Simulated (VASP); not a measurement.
# HgPd (P1) in VASP: single point with r2SCAN

Aim: the single point of HgPd with r2SCAN.

Program: VASP 6.6.1. These are calculated values, not measurements. Logs are shortened: lines on timing, memory, paths and dates and some standing lists are left out, and cuts for length are marked.

## Step 1: The cell of the first run

The typed cell holds 2 atoms: a = 2.985 Å, b = 2.992 Å, c = 3.841 Å, α = 89.22°, β = 90.24°, γ = 88.84°.

## Step 2: Single point, r2SCAN

Input file POSCAR:

```
HgPd
1.0
    2.9845850000      0.0302480000     -0.0063670000
    0.0302480000      2.9913690000      0.0203120000
   -0.0081970000      0.0261510000      3.8406900000
Hg Pd
1 1
Direct
    0.0266020000      0.0415110000      0.0099680000
    0.5050460000      0.4540720000      0.5016980000
```

Input file INCAR.step1:

```
  ALGO = Normal
  EDIFF = 1E-5
  ENCUT = 550
  GGA = PE
  GGA_COMPAT = False
  ISMEAR = 0
  LASPH = True
  LCHARG = False
  LREAL = False
  LWAVE = True
  NBANDS = 18
  NELM = 120
  PREC = Accurate
  SIGMA = 0.0514
```

Input file INCAR.step2:

```
  ALGO = Normal
  EDIFF = 1E-6
  ENCUT = 550
  GGA_COMPAT = False
  ISIF = 2
  ISMEAR = 0
  ISTART = 1
  LASPH = True
  LCHARG = True
  LELF = True
  LMIXTAU = True
  LREAL = False
  LVHAR = True
  LWAVE = False
  METAGGA = R2SCAN
  NBANDS = 18
  NELM = 120
  PREC = Accurate
  SIGMA = 0.0514
```

Input file KPOINTS:

```
Automatic mesh
0
Gamma
  6 6 5
  0 0 0.5
```

Potentials or basis: VASP PAW PBE potentials, release 64 (Hg, Pd).

Run with:

```console
> cat potpaw_PBE.64/Hg/POTCAR potpaw_PBE.64/Pd/POTCAR > POTCAR
> cp INCAR.step1 INCAR
> mpirun -np 1 vasp_std > vasp.out
> cp INCAR.step2 INCAR
> mpirun -np 1 vasp_std > vasp.out
```

OUTCAR:

```text
EDIFF = 1E-6
   ENCUT = 550
   ISIF = 2
   ISMEAR = 0
   ISTART = 1
   LASPH = True
   LREAL = False
   METAGGA = R2SCAN
   NELM = 120
   PREC = Accurate

 ion  position               nearest neighbor table
   1  0.027  0.042  0.010-   2 2.69   2 2.72   2 2.74   2 2.75   2 2.91   2 2.99   2 3.02   2 3.08

   2  0.505  0.454  0.502-   1 2.69   1 2.72   1 2.74   1 2.75   1 2.91   1 2.99   1 3.02   1 3.08

  LATTYP: Found a triclinic cell.
 ALAT       =     2.9847450649
 B/A-ratio  =     1.6329954591
 C/A-ratio  =     1.0022936024
 COS(alpha) =     0.0016898350
 COS(beta)  =     0.0202294295
 COS(gamma) =     0.6156797764

  Lattice vectors:

 A1 = (   2.9845850000,   0.0302480000,  -0.0063670000)
 A2 = (   2.9927820000,   0.0040970000,  -3.8470570000)
 A3 = (   0.0302480000,   2.9913690000,   0.0203120000)

Analysis of symmetry for initial positions (statically):
=====================================================================
 Subroutine PRICEL returns:
 Original cell was already a primitive cell.

 Routine SETGRP: Setting up the symmetry group for a
 triclinic supercell.

 Subroutine GETGRP returns: Found  1 space group operations
 (whereof  1 operations were pure point group operations)
 out of a pool of  2 trial point group operations.

The static configuration has the point symmetry C_1 .

Analysis of symmetry for dynamics (positions and initial velocities):
=====================================================================
 Subroutine PRICEL returns:
 Original cell was already a primitive cell.

 Routine SETGRP: Setting up the symmetry group for a
 triclinic supercell.

 Subroutine GETGRP returns: Found  1 space group operations
 (whereof  1 operations were pure point group operations)
 out of a pool of  2 trial point group operations.

The dynamic configuration has the point symmetry C_1 .

 Subroutine INISYM returns: Found  1 space group operations
 (whereof  1 operations are pure point group operations),
 and found     1 'primitive' translations

----------------------------------------------------------------------------------------

                                     Primitive cell

  volume of cell :      34.2844

  direct lattice vectors                    reciprocal lattice vectors
     2.984585000  0.030248000 -0.006367000     0.335090923 -0.003393371  0.000738274
     0.030248000  2.991369000  0.020312000    -0.003393372  0.334344921 -0.002283774
    -0.008197000  0.026151000  3.840690000     0.000573452 -0.001773853  0.260383183

  length of vectors
     2.984745065  2.991590883  3.840787776     0.335108918  0.334369940  0.260389857

  position of ions in fractional coordinates (direct lattice)
     0.026602000  0.041511000  0.009968000
     0.505046000  0.454072000  0.501698000

  ion indices of the primitive-cell ions
   primitive index   ion index
                 1           1
                 2           2

----------------------------------------------------------------------------------------

 KPOINTS: Automatic mesh

Automatic generation of k-mesh.
 Grid dimensions read from file:
 generate k-points for:    6    6    5

 Generating k-lattice:

  Cartesian coordinates                     Fractional coordinates (reciprocal lattice)
     0.055848487 -0.000565562  0.000123046     0.166666667 -0.000000000  0.000000000
    -0.000565562  0.055724153 -0.000380629    -0.000000000  0.166666667  0.000000000
     0.000114690 -0.000354771  0.052076637     0.000000000  0.000000000  0.200000000

  Length of vectors
     0.055851486  0.055728323  0.052077971

  Shift w.r.t. Gamma in fractional coordinates (k-lattice)
     0.000000000  0.000000000  0.500000000

 Subroutine IBZKPT returns following result:
 ===========================================

 Found     92 irreducible k-points:

 Following reciprocal coordinates:
            Coordinates               Weight
 -0.000000 -0.000000  0.100000      2.000000
  0.166667  0.000000  0.100000      2.000000
  0.333333  0.000000  0.100000      2.000000
  0.500000  0.000000  0.100000      2.000000
 -0.333333 -0.000000  0.100000      2.000000
 -0.166667 -0.000000  0.100000      2.000000
[... 16 lines left out ...]
 -0.333333  0.500000  0.100000      2.000000
 -0.166667  0.500000  0.100000      2.000000
 [... further k-points ...]
   k-points           NKPTS =     92   k-points in BZ     NKDIM =     92   number of bands    NBANDS=     18
   number of dos      NEDOS =    301   number of ions     NIONS =      2
   total plane-waves  NPLWV =  17280
   dimension x,y,z NGX =    24 NGY =   24 NGZ =   30
   dimension x,y,z NGXF=    48 NGYF=   48 NGZF=   60
   ions per type =               1   1
   NGX,Y,Z   is equivalent  to a cutoff of  13.37, 13.34, 12.99 a.u.
   NGXF,Y,Z  is equivalent  to a cutoff of  26.74, 26.67, 25.97 a.u.
 SYSTEM =  unknown system
   PREC   = accura    normal or accurate (medium, high low for compatibility)
   ISTART =      1    job   : 0-new  1-cont  2-samecut
   ICHARG =      0    charge: 1-file 2-atom 10-const
   ISPIN  =      1    spin polarized calculation?
   LNONCOLLINEAR =      F non collinear calculations
   LSORBIT =      F    spin-orbit coupling
   LASPH  =      T    aspherical Exc in radial PAW
   ENCUT  =  550.0 eV  40.42 Ry    6.36 a.u.   5.71  5.72  7.34*2*pi/ulx,y,z
   NELM   =    120;   NELMIN=  2; NELMDL=  0     # of ELM steps
   EDIFF  = 0.1E-05   stopping-criterion for ELM
   LREAL  =      F    real-space projection
   EDIFFG = 0.1E-04   stopping-criterion for IOM
   NSW    =      0    number of steps for IOM
   IBRION =     -1    ionic relax: 0-MD 1-quasi-New 2-CG
   NFREE  =      0    steps in history (QN), initial steepest desc. (CG)
   ISIF   =      2    stress and relaxation
   ISYM   =      2    0-nonsym 1-usesym 2-fastsym
   POTIM  = 0.5000    time-step for ionic-motion
   TEBEG  =    0.0;   TEEND  =   0.0 temperature during run
   PSTRESS=    0.0 pullay stress
   NELECT =      22.0000    total number of electrons
   NUPDOWN=      -1.0000    fix difference up-down
   EMIN   =  10.00;   EMAX   =-10.00  energy-range for DOS
   EFERMI =   0.00;   METHOD = LEGACY
   ISMEAR =     0;   SIGMA  =   0.05  broadening in eV -4-tet -1-fermi 0-gaus
   EFERMI_NEDOS =   21; number of points for ismear=-14 and -15
   IALGO  =     38    algorithm
   IMIX   =      4    mixing-type and parameters
     AMIX     =   0.40;   BMIX     =  1.00
     AMIX_MAG =   1.60;   BMIX_MAG =  1.00
  volume/ion in A,a.u.               =      17.14       115.68
  Fermi-wavevector in a.u.,A,eV,Ry     =   1.412050  2.668389 27.128474  1.993887
  Thomas-Fermi vector in A             =   2.533839
   LORBIT       =      0    0 simple, 1 ext, 2 COOP (PROOUT), +10 PAW based schemes
   METAGGA = R2SCAN    functional components
   LHFCALC =     F    Hartree Fock is set to
   AEXX    =    0.0000 exact exchange contribution
   IVDW    =     0    specifies the selected vdW correction
   LEPSILON=     F    determine dielectric tensor
   LRPA    =     F    only Hartree local field effects (RPA)
 non-spin polarized calculation
 Gauss-broadening in eV      SIGMA  =   0.05
  energy-cutoff  :      550.00
  volume of cell :       34.28
 maximum number of plane-waves:      1018
   NGX = 11   NGY = 11   NGZ = 15

 number of electron      22.0000000 magnetization

 Free energy of the ion-electron system (eV)
  ---------------------------------------------------
  ext. energy  EPLUGINS =         0.00000000
  ---------------------------------------------------
  free energy    TOTEN  =       -72.53351068 eV

  energy without entropy =      -72.53272997  energy(sigma->0) =      -72.53312032

 E-fermi :   6.5723     XC(G=0): -13.3153

 val. band max:        6.5298176829   @ k =   0.0000   0.1667   0.3000
 cond. band min:       6.5998506334   @ k =   0.3333   0.1667   0.5000
 fundamental gap:      0.0700329505
 Fermi energy:         6.5722856437

 k-point     1 :      -0.0000   -0.0000    0.1000
  band No.  band energies     occupation
      1      -3.1326      2.00000
      2      -2.3116      2.00000
      3      -1.8274      2.00000
      4      -0.6772      2.00000
      5      -0.5750      2.00000
      6      -0.0735      2.00000
[... 10 lines left out ...]
     17      23.3068      0.00000
     18      23.6863      0.00000

 k-point     2 :       0.1667    0.0000    0.1000
  band No.  band energies     occupation
      1      -2.6093      2.00000
      2      -1.9847      2.00000
      3      -1.6449      2.00000
      4      -0.8767      2.00000
      5      -0.5337      2.00000
      6      -0.2739      2.00000
[... 10 lines left out ...]
     17      22.6004      0.00000
     18      24.1915      0.00000

 k-point     3 :       0.3333    0.0000    0.1000
  band No.  band energies     occupation
      1      -2.1151      2.00000
      2      -1.4048      2.00000
      3      -1.1621      2.00000
      4      -0.6682      2.00000
      5      -0.4531      2.00000
      6      -0.1561      2.00000
[... 10 lines left out ...]
     17      22.3557      0.00000
     18      22.5687      0.00000

 k-point     4 :       0.5000    0.0000    0.1000
  band No.  band energies     occupation
      1      -1.9700      2.00000
      2      -1.5459      2.00000
      3      -0.9828      2.00000
      4      -0.8418      2.00000
      5      -0.4147      2.00000
      6       2.0612      2.00000
[... 375 lines left out ...]
      4      -1.2643      2.00000
      5       0.6707      2.00000
      6       2.9253      2.00000
[... 10 lines left out ...]
     17      17.9065      0.00000
     18      18.6783      0.00000

 k-point    23 :      -0.3333    0.5000    0.1000
  band No.  band energies     occupation
      1      -2.0778      2.00000
      2      -1.6824      2.00000
      3      -1.4722      2.00000
      4      -1.1993      2.00000
      5      -0.0312      2.00000
      6       2.7617      2.00000
[... 10 lines left out ...]
     17      18.8317      0.00000
     18      19.7263      0.00000

 k-point    24 :      -0.1667    0.5000    0.1000
  band No.  band energies     occupation
      1      -1.5864      2.00000
      2      -1.4816      2.00000
      3      -1.2556      2.00000
      4      -1.0294      2.00000
      5      -0.8153      2.00000
      6       2.5800      2.00000
[... 10 lines left out ...]
     17      19.4772      0.00000
     18      20.3571      0.00000

 [... further k-points ...]

------------------------ aborting loop because EDIFF is reached ----------------------------------------

  FORCE on cell =-STRESS in cart. coord.  units (eV):
  Direction    XX          YY          ZZ          XY          YZ          ZX
  --------------------------------------------------------------------------------------
  -------------------------------------------------------------------------------------
  Total        1.8199539      1.2475737      1.9727967      0.0724274      0.0510798      0.0994397
  in kB       85.0500308     58.3015760     92.1926762      3.3846733      2.3870595      4.6470107
  external PRESSURE =      78.5147610 kB  Pullay stress =       0.0000000 kB

 VOLUME and BASIS-vectors are now :
 -----------------------------------------------------------------------------
  energy-cutoff  :      550.00
  volume of cell :       34.28
      direct lattice vectors                 reciprocal lattice vectors
     2.984585000  0.030248000 -0.006367000     0.335090923 -0.003393371  0.000738274
     0.030248000  2.991369000  0.020312000    -0.003393372  0.334344921 -0.002283774
    -0.008197000  0.026151000  3.840690000     0.000573452 -0.001773853  0.260383183

 POSITION                                       TOTAL-FORCE (eV/Angst)
 -----------------------------------------------------------------------------------
      0.08057      0.12524      0.03896        -0.224011     -0.925267     -0.198978
      1.51698      1.38669      1.93287         0.224011      0.925267      0.198978
 -----------------------------------------------------------------------------------
    total drift:                                0.000036      0.000185     -0.000076

  FREE ENERGIE OF THE ION-ELECTRON SYSTEM (eV)
  ---------------------------------------------------
  free  energy   TOTEN  =       -72.5335106784 eV

  energy  without entropy=      -72.5327299670  energy(sigma->0) =      -72.53312032
```

Wall time 1.7 min (1 thread of Intel Xeon (Emerald Rapids), shared host); peak memory 0.2 GiB.

What came out:

| Item | Value |
| --- | --- |
| Free energy | -72.5335 eV |
| Pressure | 7.9 GPa |
| Largest force | 0.973 eV/Å |
| Band gap on the k mesh | zero (bands 11 and 12 overlap by 4.04 eV) |

Forces in eV/Å, atoms in the order of the input:
```
Hg  -0.224 -0.925 -0.199
Pd   0.224  0.925  0.199
```

Levels at points of the mesh, in eV from the Fermi level:
| k point | band 7 | band 8 | band 9 | band 10 | band 11 | band 12 | band 13 | band 14 | band 15 | band 16 |
| --- | --- | --- | --- | --- | --- | --- | --- | --- | --- | --- |
| (0.00, 0.00, 0.50) | -5.32 | -3.64 | -2.17 | -2.06 | -2.02 | -1.30 | 12.65 | 13.63 | 14.37 | 15.43 |
| (0.50, 0.00, 0.50) | -3.15 | -1.84 | -1.66 | -1.29 | -1.16 | -0.41 | 2.09 | 4.90 | 15.30 | 15.76 |
| (0.00, 0.50, 0.50) | -3.17 | -1.68 | -1.50 | -1.42 | -1.30 | -0.25 | 2.02 | 4.73 | 14.98 | 15.50 |
| (0.50, 0.50, 0.50) | -3.97 | -3.90 | -1.69 | -0.58 | 2.11 | 5.18 | 5.77 | 6.12 | 6.87 | 8.41 |

Caveat: the cell stands under pressure; the PAW data sets were made with another functional, which shifts forces and pressure a little; spin-orbit coupling is left out, which moves the levels of the heavy elements.

The gap in the log of VASP goes by the Fermi energy; the results here count the filled bands.